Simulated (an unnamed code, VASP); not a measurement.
# FeC17: VASP beside the unnamed code

Aim: how closely do two programs agree when they are given the same cell, functional and k mesh? The structure shown is the end of the VASP relaxation below.

Calculated with the unnamed code; plane waves, with VASP 6.6.1 beside it; single point at PBEsol.

### 1. Set-up

The cell holds 18 atoms: 1 Fe and 17 C. Cell: a = 7.401 Å, b = 7.401 Å, c = 14.635 Å, α = 90.0°, β = 90.0°, γ = 120.0°. It derives from C. As first built, before any earlier steps moved the atoms (in the runner's words): kind: modified sheet; change: sub; group: Fe;. Regions: centre, 4 atoms (1 Fe and 3 C); next shell, 9 atoms (9 C); far, 5 atoms (5 C). Vacuum lies along c.

### 2. VASP: relaxation, PBEsol

This run makes the geometry at which the two programs are then compared.

Lines of VASP's logs that name or quote its potential files are left out.

File INCAR:

```
SYSTEM = FeC17
PREC = Normal
ENCUT = 400
EDIFF = 1E-05
NELM = 100
ISMEAR = 0
SIGMA = 0.1
LREAL = Auto
ALGO = Fast
GGA = PS
NBANDS = 69
ISPIN = 2
MAGMOM = 3 0 0 0.3 0.3 0.3 0.3 0.3 0.3 0 0 0 0.3 0 0 0.3 0.3 0
LASPH = .TRUE.
LMAXMIX = 4
LORBIT = 11
LWAVE = .FALSE.
LCHARG = .FALSE.
NCORE = 8
IBRION = 2
NSW = 50
ISIF = 0
EDIFFG = -0.05
```

File POSCAR:

```
FeC17
1.0
    7.4010000000      0.0000000000      0.0000000000
   -3.7005000000      6.4094540134      0.0000000000
    0.0000000000      0.0000000000     14.6346472873
Fe C
1 17
Direct
    0.7772570720      0.8883278090      0.5216830400
    0.2205405750      0.1068602130      0.4824348460
    0.2245693360      0.7765641000      0.4824336250
    0.4456315410      0.8887890200      0.4823195890
    0.8898563940      0.1131519520      0.4818573640
    0.1102166870      0.8909801750      0.4818243570
    0.7757287440      0.2215165150      0.4812150070
    0.7763825090      0.5517187670      0.4812127690
    0.5509284870      0.7746471800      0.4808438070
    0.4481642610      0.2240183270      0.4807892690
    0.2178535640      0.4391989870      0.4807596010
    0.1076924110      0.5501434370      0.4806500090
    0.4479486680      0.5590788230      0.4801737110
    0.5544416150      0.4472233840      0.4800064590
    0.8868160200      0.4440775830      0.4796813790
    0.8876882140      0.7750850180      0.4796134070
    0.1060240060      0.2190940870      0.4794485360
    0.5577015700      0.1090920660      0.4783169600
```

File KPOINTS:

```
Automatic mesh
0
Gamma
3 3 1
0 0 0
```

PAW data sets: Fe and C (PBE family, release 64).

The run is started by

```bash
mpirun -np 8 vasp_std
```

Numbers of over 12 decimals in the logs are rounded to 6 here.

The program printed:

```text
[banner, memory and clock lines left out]
running    8 mpi-ranks, on    1 nodes
 distrk:  each k-point on    8 cores,    1 groups
 distr:  one band on    8 cores,    1 groups

 POSCAR found type information on POSCAR FeC
 POSCAR found :  2 types and      18 ions
|                                                                             |
|           W    W    AA    RRRRR   N    N  II  N    N   GGGG   !!!           |
|           W    W   A  A   R    R  NN   N  II  NN   N  G    G  !!!           |
|           W    W  A    A  R    R  N N  N  II  N N  N  G       !!!           |
|           W WW W  AAAAAA  RRRRR   N  N N  II  N  N N  G  GGG   !            |
|           WW  WW  A    A  R   R   N   NN  II  N   NN  G    G                |
|           W    W  A    A  R    R  N    N  II  N    N   GGGG   !!!           |
|                                                                             |
|     For optimal performance we recommend to set                             |
|       NCORE = 2 up to number-of-cores-per-socket                            |
|     NCORE specifies how many cores store one orbital (NPAR=cpu/NCORE).      |
|     This setting can greatly improve the performance of VASP for DFT.       |
|     The default, NCORE=1 might be grossly inefficient on modern             |
|     multi-core architectures or massively parallel machines. Do your        |
|     Unfortunately you need to use the default for GW and RPA                |
|     calculations (for HF NCORE is supported but not extensively tested      |
|     yet).                                                                   |
|                                                                             |

|                                                                             |
|               ----> ADVICE to this user running VASP <----                  |
|                                                                             |
|     You enforced a specific xc type in the INCAR file but a different       |
|     [... a line on the potential file left out ...]
|     I HOPE YOU KNOW WHAT YOU ARE DOING!                                     |
|                                                                             |

 LDA part: xc-table for (Slater+PW92), standard interpolation
 POSCAR, INCAR and KPOINTS ok, starting setup
 FFT: planning ... GRIDC
 FFT: planning ... GRID_SOFT
 FFT: planning ... GRID
 WAVECAR not read
 entering main loop
       N       E                     dE             d eps       ncg     rms          rms(c)
DAV:   1     0.564164252471E+03    0.56416E+03   -0.24965E+04  1420   0.691E+02
DAV:   2    -0.842752621948E+02   -0.64844E+03   -0.59241E+03  1963   0.214E+02
DAV:   3    -0.177138680762E+03   -0.92863E+02   -0.91329E+02  1792   0.858E+01
DAV:   4    -0.181077931209E+03   -0.39393E+01   -0.39212E+01  2008   0.242E+01
DAV:   5    -0.181161554371E+03   -0.83623E-01   -0.83320E-01  2032   0.275E+00    0.458E+01
RMM:   6    -0.191769823676E+03   -0.10608E+02   -0.14282E+02  1586   0.618E+01    0.713E+01
RMM:   7    -0.169267369107E+03    0.22502E+02   -0.28614E+01  1388   0.319E+01    0.232E+01
RMM:   8    -0.160984871622E+03    0.82825E+01   -0.13393E+01  1430   0.176E+01    0.176E+01
RMM:   9    -0.160326164140E+03    0.65871E+00   -0.71664E+00  1384   0.822E+00    0.641E+00
RMM:  10    -0.161731182631E+03   -0.14050E+01   -0.26189E+00  1572   0.587E+00    0.359E+00
RMM:  11    -0.163577789994E+03   -0.18466E+01   -0.92757E-01  1433   0.306E+00    0.227E+00
RMM:  12    -0.164355048529E+03   -0.77726E+00   -0.58388E-01  1383   0.164E+00    0.147E+00
RMM:  13    -0.164472859234E+03   -0.11781E+00   -0.17890E-01  1512   0.127E+00    0.157E+00
RMM:  14    -0.164586084078E+03   -0.11322E+00   -0.66326E-02  1386   0.574E-01    0.105E+00
RMM:  15    -0.164708170069E+03   -0.12209E+00   -0.69425E-02  1393   0.500E-01    0.477E-01
RMM:  16    -0.164732604506E+03   -0.24434E-01   -0.28433E-02  1483   0.281E-01    0.243E-01
RMM:  17    -0.164736376700E+03   -0.37722E-02   -0.90467E-03  1507   0.191E-01    0.120E-01
RMM:  18    -0.164737012495E+03   -0.63580E-03   -0.12112E-03  1494   0.889E-02    0.131E-01
RMM:  19    -0.164739154707E+03   -0.21422E-02   -0.48849E-04  1395   0.554E-02    0.121E-01
RMM:  20    -0.164742351368E+03   -0.31967E-02   -0.37492E-04  1388   0.459E-02    0.104E-01
RMM:  21    -0.164744653229E+03   -0.23019E-02   -0.32366E-04  1241   0.367E-02    0.578E-02
RMM:  22    -0.164745505323E+03   -0.85209E-03   -0.12014E-04  1169   0.214E-02    0.296E-02
RMM:  23    -0.164745939262E+03   -0.43394E-03   -0.42340E-05  1162   0.160E-02    0.850E-03
[...]
RMM:   4    -0.167152935583E+03   -0.28080E-02   -0.15048E-02  1461   0.431E-01    0.298E-01
RMM:   5    -0.167153107931E+03   -0.17235E-03   -0.31682E-03  1486   0.266E-01    0.129E-01
RMM:   6    -0.167153249063E+03   -0.14113E-03   -0.14885E-03  1599   0.102E-01    0.358E-02
RMM:   7    -0.167153248752E+03    0.31022E-06   -0.12610E-04  1415   0.343E-02    0.174E-02
RMM:   8    -0.167153251927E+03   -0.31750E-05   -0.21728E-05  1089   0.166E-02
  13 F= -.16715325E+03 E0= -.16714541E+03  d E =-.573452E-01  mag=    -0.0001
[... from here on, the cycles between the ionic steps are left out ...]
  14 F= -.16716410E+03 E0= -.16715547E+03  d E =-.681926E-01  mag=    -0.0003
  15 F= -.16720183E+03 E0= -.16719251E+03  d E =-.377275E-01  mag=    -0.0025
  16 F= -.16720280E+03 E0= -.16719334E+03  d E =-.386978E-01  mag=    -0.0076
  17 F= -.16722831E+03 E0= -.16721876E+03  d E =-.255150E-01  mag=     0.0001
  18 F= -.16722839E+03 E0= -.16721884E+03  d E =-.255892E-01  mag=    -0.0008
  19 F= -.16723170E+03 E0= -.16722222E+03  d E =-.331147E-02  mag=    -0.0042
  20 F= -.16723174E+03 E0= -.16722224E+03  d E =-.335026E-02  mag=    -0.0077
  21 F= -.16723223E+03 E0= -.16722267E+03  d E =-.492819E-03  mag=     0.0003
 trial-energy change:   -0.000493  1 .order   -0.000449   -0.001674    0.000776
 step:   0.3743(harm=  0.3623)  dis= 0.00155  next Energy=  -167.232343 (dE=-0.606E-03)
 bond charge predicted
       N       E                     dE             d eps       ncg     rms          rms(c)
DAV:   1    -0.167232345083E+03   -0.12469E-03   -0.11040E-02  1568   0.383E-01    0.237E-02
RMM:   2    -0.167232350754E+03   -0.56704E-05   -0.14980E-04  1393   0.598E-02    0.282E-02
RMM:   3    -0.167232355355E+03   -0.46012E-05   -0.55302E-05  1325   0.358E-02
  22 F= -.16723236E+03 E0= -.16722287E+03  d E =-.618782E-03  mag=     0.0002
 curvature:  -0.24 expect dE=-0.122E-03 dE for cont linesearch -0.154E-05
 trial: gam= 0.21723 g(F)=  0.517E-03 g(S)=  0.000E+00 ort =-0.164E-03 (trialstep = 0.499E+00)
 search vector abs. value=  0.641E-03
 reached required accuracy - stopping structural energy minimisation
```

Parts of OUTCAR (step 2):

```text
ion  position               nearest neighbor table
   1  0.777  0.888  0.522-   5 1.55  16 1.56   9 1.57  13 2.51  17 2.52   4 2.52   6 2.52   7 2.54
                             8 2.56
   2  0.221  0.107  0.482-   6 1.38  17 1.45  10 1.46
   3  0.225  0.777  0.482-   4 1.42  12 1.45   6 1.47
   4  0.446  0.889  0.482-   9 1.41  18 1.41   3 1.42   1 2.52
   5  0.890  0.113  0.482-  17 1.39   7 1.43   1 1.55
   6  0.110  0.891  0.482-   2 1.38  16 1.43   3 1.47   1 2.52
   7  0.776  0.222  0.481-  18 1.40   5 1.43  15 1.43   1 2.54
   8  0.776  0.552  0.481-  15 1.40  14 1.42  16 1.43   1 2.56
   9  0.551  0.775  0.481-  13 1.38   4 1.41   1 1.57
  10  0.448  0.224  0.481-  14 1.43  18 1.44   2 1.46
  11  0.218  0.439  0.481-  17 1.41  12 1.42  13 1.48
  12  0.108  0.550  0.481-  15 1.42  11 1.42   3 1.45
  13  0.448  0.559  0.480-   9 1.38  14 1.40  11 1.48   1 2.51
  14  0.554  0.447  0.480-  13 1.40   8 1.42  10 1.43
  15  0.887  0.444  0.480-   8 1.40  12 1.42   7 1.43
  16  0.888  0.775  0.480-   6 1.43   8 1.43   1 1.56
  17  0.106  0.219  0.479-   5 1.39  11 1.41   2 1.45   1 2.52
  18  0.558  0.109  0.478-   7 1.40   4 1.41  10 1.44

  LATTYP: Found a hexagonal cell.
 ALAT       =     7.4010000000
 C/A-ratio  =     1.9773878243

 Subroutine GETGRP returns: Found  1 space group operations
 (whereof  1 operations were pure point group operations)

The static configuration has the point symmetry C_1 .

 Found      5 irreducible k-points:

   k-points           NKPTS =      5   k-points in BZ     NKDIM =      5   number of bands    NBANDS=     69

   dimension x,y,z NGX =    36 NGY =   36 NGZ =   72
   dimension x,y,z NGXF=    72 NGYF=   72 NGZF=  144

   ENCUT  =  400.0 eV  29.40 Ry    5.42 a.u.  12.07 12.07 23.87*2*pi/ulx,y,z

   NELECT =      76.0000    total number of electrons

 k-points in reciprocal lattice and weights: Automatic mesh
   0.00000000  0.00000000  0.00000000       0.111
   0.33333333  0.00000000  0.00000000       0.222
   0.00000000  0.33333333  0.00000000       0.222
  -0.33333333  0.33333333  0.00000000       0.222
   0.33333333  0.33333333  0.00000000       0.222

 average (electrostatic) potential at core
       1 -50.6624       2 -57.4715       3 -57.3422       4 -57.2675       5 -57.0924
       6 -57.2688       7 -57.2670       8 -57.2659       9 -57.0934      10 -57.3766
      11 -57.3427      12 -57.1524      13 -57.2675      14 -57.4697      15 -57.3428
      16 -57.0934      17 -57.2687      18 -57.4709

 E-fermi :  -1.7867

 spin component 1
 k-point     1 :       0.0000    0.0000    0.0000
  band No.  band energies     occupation
    ...
     34      -4.7069      1.00000
     35      -2.9955      1.00000
     36      -2.9952      1.00000
     37      -2.4215      1.00000
     38      -1.7868      0.50071
     39      -1.1761      0.00000
     40      -1.1734      0.00000
     41      -0.5700      0.00000
     42       0.5687      0.00000
     43       0.5717      0.00000
    ...

 k-point     2 :       0.3333    0.0000    0.0000
  band No.  band energies     occupation
    ...
     34      -4.4073      1.00000
     35      -3.7567      1.00000
     36      -3.5427      1.00000
     37      -2.3842      1.00000
     38      -2.2305      1.00000
     39      -1.6363      0.01670
     40      -0.0956      0.00000
     41      -0.0519      0.00000
     42       0.3043      0.00000
     43       0.4810      0.00000
    ...

 k-point     3 :       0.0000    0.3333    0.0000
  band No.  band energies     occupation
    ...
     34      -4.4081      1.00000
     35      -3.7563      1.00000
     36      -3.5426      1.00000
     37      -2.3845      1.00000
     38      -2.2310      1.00000
     39      -1.6367      0.01694
     40      -0.0997      0.00000
     41      -0.0497      0.00000
     42       0.3039      0.00000
     43       0.4829      0.00000
    ...

 k-point     4 :      -0.3333    0.3333    0.0000
  band No.  band energies     occupation
    ...
     34      -4.4077      1.00000
     35      -3.7566      1.00000
     36      -3.5426      1.00000
     37      -2.3837      1.00000
     38      -2.2311      1.00000
     39      -1.6362      0.01662
     40      -0.0956      0.00000
     41      -0.0522      0.00000
     42       0.3047      0.00000
     43       0.4813      0.00000
    ...

 k-point     5 :       0.3333    0.3333    0.0000
  band No.  band energies     occupation
    ...
     34      -4.0337      1.00000
     35      -3.9978      1.00000
     36      -3.5923      1.00000
     37      -2.3067      1.00000
     38      -2.1717      1.00000
     39      -1.7271      0.19979
     40      -0.6096      0.00000
     41      -0.1765      0.00000
     42       0.2022      0.00000
     43       0.2934      0.00000
    ...

 spin component 2
 k-point     1 :       0.0000    0.0000    0.0000
  band No.  band energies     occupation
    ...
     34      -4.7069      1.00000
     35      -2.9955      1.00000
     36      -2.9952      1.00000
     37      -2.4214      1.00000
     38      -1.7868      0.50039
     39      -1.1761      0.00000
     40      -1.1734      0.00000
     41      -0.5697      0.00000
     42       0.5687      0.00000
     43       0.5718      0.00000
    ...

  energy-cutoff  :      400.00
  volume of cell :      694.21
      direct lattice vectors                 reciprocal lattice vectors
     7.401000000  0.000000000  0.000000000     0.135116876  0.078009765  0.000000000
    -3.700500000  6.409454013  0.000000000     0.000000000  0.156019530  0.000000000
     0.000000000  0.000000000 14.634647287     0.000000000  0.000000000  0.068330994

 POSITION                                       TOTAL-FORCE (eV/Angst)
 -----------------------------------------------------------------------------------
      2.46538      5.69053      8.08733         0.001143     -0.011733     -0.021070
      1.23447      0.70584      6.98192        -0.007238      0.007794     -0.023691
     -1.23536      4.97447      6.92083        -0.011278      0.008076      0.001395
     -0.01656      5.68940      7.00518         0.026408      0.001079     -0.016757
      6.16568      0.78592      7.20344         0.019345     -0.006059     -0.003540
     -2.45492      5.68905      7.00123        -0.011911     -0.000747      0.020387
      4.92508      1.42981      7.00463         0.001906     -0.007282     -0.011145
      3.70585      3.54120      7.00004        -0.016980      0.018736      0.009440
      1.16255      4.93822      7.20218         0.011383     -0.003179      0.006576
      2.46527      1.41648      6.92488        -0.000882      0.004628      0.009537
     -0.00327      2.84355      6.92193        -0.033897     -0.026734     -0.024045
     -1.23489      3.55327      6.91207        -0.015205      0.002106      0.020443
      1.22496      3.54181      7.00103         0.011631      0.018252      0.012584
      2.46524      2.83787      6.97864         0.000008      0.002075      0.008147
      4.93425      2.84291      6.92005         0.032994      0.000436      0.002971
      3.76708      4.93767      7.20110         0.011726      0.010514     -0.008635
      0.00548      1.43002      7.00250        -0.004806     -0.016078      0.019937
      3.69610      0.70612      6.98312        -0.014346     -0.001886     -0.002532
 -----------------------------------------------------------------------------------
    total drift:                               -0.008285     -0.015312     -0.038037

  FREE ENERGIE OF THE ION-ELECTRON SYSTEM (eV)
  ---------------------------------------------------
  free  energy   TOTEN  =      -167.2323553551 eV

  energy  without entropy=     -167.2133814947  energy(sigma->0) =     -167.22286842

 reached required accuracy - stopping structural energy minimisation

 total charge
# of ion       s       p       d       tot
------------------------------------------
    1        0.635   0.509   6.878   8.022
    2        0.864   1.773   0.000   2.637
    3        0.867   1.789   0.000   2.656
    4        0.864   1.798   0.000   2.662
    5        0.882   1.710   0.000   2.592
    6        0.864   1.797   0.000   2.662
    7        0.864   1.798   0.000   2.662
    8        0.864   1.798   0.000   2.662
    9        0.882   1.710   0.000   2.592
   10        0.862   1.793   0.000   2.655
   11        0.867   1.789   0.000   2.656
   12        0.859   1.803   0.000   2.662
   13        0.864   1.798   0.000   2.662
   14        0.864   1.774   0.000   2.638
   15        0.867   1.789   0.000   2.656
   16        0.882   1.710   0.000   2.592
   17        0.864   1.797   0.000   2.661
   18        0.864   1.773   0.000   2.638
--------------------------------------------------
tot         15.381  30.708   6.878  52.966

 magnetization (x)
# of ion       s       p       d       tot
------------------------------------------
    1        0.000   0.000   0.000   0.000
    2       -0.000  -0.000   0.000  -0.000
    3       -0.000  -0.000   0.000  -0.000
    4        0.000   0.000   0.000   0.000
    5       -0.000   0.000   0.000   0.000
    6        0.000   0.000   0.000   0.000
    7        0.000   0.000   0.000   0.000
    8        0.000   0.000   0.000   0.000
    9       -0.000   0.000   0.000  -0.000
   10        0.000   0.000   0.000   0.000
   11       -0.000  -0.000   0.000  -0.000
   12        0.000  -0.000   0.000   0.000
   13        0.000   0.000   0.000   0.000
   14       -0.000  -0.000   0.000  -0.000
   15       -0.000  -0.000   0.000  -0.000
   16       -0.000   0.000   0.000  -0.000
   17        0.000   0.000   0.000   0.000
   18       -0.000  -0.000   0.000  -0.000
--------------------------------------------------
tot          0.000   0.000   0.000   0.000

[... 4 further parts left out ...]
```

CONTCAR:

```
FeC17
   1.00000000000000
     7.4009999999999998    0.0000000000000000    0.0000000000000000
    -3.7004999999999999    6.4094540134000004    0.0000000000000000
     0.0000000000000000    0.0000000000000000   14.6346472873000000
  Fe              C
     1    17
Direct
     0.7770303873670009    0.8878330652618394    0.5526151297394607
     0.2218599573588972    0.1101242649026579    0.4770815471269656
     0.2211383851223338    0.7761138172746684    0.4729073631010413
     0.4415902104283136    0.8876567355435582    0.4786711521221831
     0.8943966973951009    0.1226189135328523    0.4922180167734964
     0.1121007156338023    0.8876028040479148    0.4784010631091418
     0.7770008787840327    0.2230784577584611    0.4786333773140689
     0.7769706246573718    0.5524956176291307    0.4783195577209243
     0.5423088305258497    0.7704582574022218    0.4921321315789040
     0.4435987946400168    0.2209988922942481    0.4731842160512335
     0.2213822828735791    0.4436493339952639    0.4729825883287168
     0.1103351796248878    0.5543796119507373    0.4723085360123220
     0.4418077550431654    0.5525911344217466    0.4783876258043406
     0.5544768051187623    0.4427634972392276    0.4768573749549146
     0.8884758650810102    0.4435494995233120    0.4728540629578111
     0.8941823939915554    0.7703737002772624    0.4920585971227483
     0.1122953099434193    0.2231106130976273    0.4784876719828597
     0.5544906004109014    0.1101692268472782    0.4771637231988721
```

The moments of VASP's start collapse, so its state is non-magnetic. The gap is under twice the smearing width, so the edge states are partly filled and the run can't tell a small gap from a semimetal.

(Part 1 of 2 ends here.)

[Lines on the potential files, build, host, timing and source positions are cut from VASP's logs without a mark.]

[Logs are printed without paths, hosts, clocks, repeated set-up lines and the standing remarks that a program may print on its own settings, such as how far it seeks lower states.]

[Hosts, paths, dates, database ids (printed as entryN), source tags and the programs' standing remarks are cut or masked in the printed files.]
